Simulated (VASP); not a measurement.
These are PBE GGA, VASP's PBE PAW potentials (set 64) (plane waves; VASP) values and carry that method's errors.

VASP ran on this input.

**INCAR**
```
ALGO = Normal
EDIFF = 1E-6
ENCUT = 520
GGA = PE
ISIF = 2
ISMEAR = 0
LASPH = .TRUE.
LCHARG = .FALSE.
LMAXMIX = 6
LREAL = .FALSE.
LWAVE = .FALSE.
NELM = 100
PREC = Accurate
SIGMA = 0.05
SYSTEM = YbN
```

### KPOINTS
```
Automatic mesh
0
Gamma
8 8 8
0 0 0
```

**POSCAR**
```
YbN
1
    2.8189210000     0.0000000000     0.0000000000
    0.0000000000     2.8189210000     0.0000000000
    0.0000000000     0.0000000000     2.8189210000
Yb N
1 1
Direct
  0.0000000000   0.0000000000   0.0000000000
  0.5000000000   0.5000000000   0.5000000000
```

POTCAR, in this order: Yb_2 N (PBE.64 set). Program: vasp_std.

Output of the run:

File OSZICAR:
```
       N       E                     dE             d eps       ncg     rms          rms(c)
DAV:   1     0.317864295196E+02    0.31786E+02   -0.66713E+03   788   0.125E+03
DAV:   2    -0.998066194000E+01   -0.41767E+02   -0.40459E+02   854   0.209E+02
DAV:   3    -0.111992609407E+02   -0.12186E+01   -0.11803E+01   808   0.318E+01
DAV:   4    -0.112096221129E+02   -0.10361E-01   -0.96635E-02   850   0.248E+00
DAV:   5    -0.112096905711E+02   -0.68458E-04   -0.68283E-04   800   0.161E-01    0.224E+01
DAV:   6    -0.104395531178E+02    0.77014E+00   -0.31813E+00   762   0.145E+01    0.172E+01
DAV:   7    -0.104720528297E+02   -0.32500E-01   -0.95548E-02   748   0.304E+00    0.845E+00
DAV:   8    -0.104811266827E+02   -0.90739E-02   -0.17169E-02   768   0.129E+00    0.242E-01
DAV:   9    -0.104809202823E+02    0.20640E-03   -0.31547E-03   800   0.424E-01    0.955E-02
DAV:  10    -0.104808656820E+02    0.54600E-04   -0.44431E-04   760   0.186E-01    0.103E-02
DAV:  11    -0.104808665630E+02   -0.88100E-06   -0.96323E-06   768   0.353E-02
   1 F= -.10480867E+02 E0= -.10478632E+02  d E =-.446978E-02
```

### OUTCAR
```
------------------------ aborting loop because EDIFF is reached ----------------------------------------
  FORCE on cell =-STRESS in cart. coord.  units (eV):
  Direction    XX          YY          ZZ          XY          YZ          ZX
  --------------------------------------------------------------------------------------
  Total        2.2459925      2.2459925      2.2459925     -0.0000000      0.0000000     -0.0000000
  in kB      160.6460937    160.6460937    160.6460937     -0.0000000      0.0000000     -0.0000000
  external PRESSURE =     160.6460937 kB  Pullay stress =       0.0000000 kB
  volume of cell :       22.40
      direct lattice vectors                 reciprocal lattice vectors
     2.818921000  0.000000000  0.000000000     0.354745663  0.000000000  0.000000000
     0.000000000  2.818921000  0.000000000     0.000000000  0.354745663  0.000000000
     0.000000000  0.000000000  2.818921000     0.000000000  0.000000000  0.354745663
 POSITION                                       TOTAL-FORCE (eV/Angst)
 -----------------------------------------------------------------------------------
      0.00000      0.00000      0.00000         0.000000      0.000000      0.000000
      1.40946      1.40946      1.40946         0.000000      0.000000      0.000000
 -----------------------------------------------------------------------------------
    total drift:                                0.000000      0.000000     -0.000000
  FREE ENERGIE OF THE ION-ELECTRON SYSTEM (eV)
  ---------------------------------------------------
  free  energy   TOTEN  =       -10.4808665630 eV

  energy  without entropy=      -10.4763967845  energy(sigma->0) =      -10.47863167
```
(Selected blocks of OUTCAR.)

The 4f electrons are frozen in the core of the lanthanide potential, so 4f levels and their magnetism are missing. Yb_2 also holds Yb divalent with a full 4f shell, whereas Yb in YbN is trivalent. This leaves the N 2p bands one electron short, and the energy and pressure belong to that wrong valence.

The structure was generated: YbN was put into the CsCl type (Pm-3m), which need not be its known phase. The cell was not relaxed at this level. The electron count is odd and the run is not spin-polarised, which forces a metal.
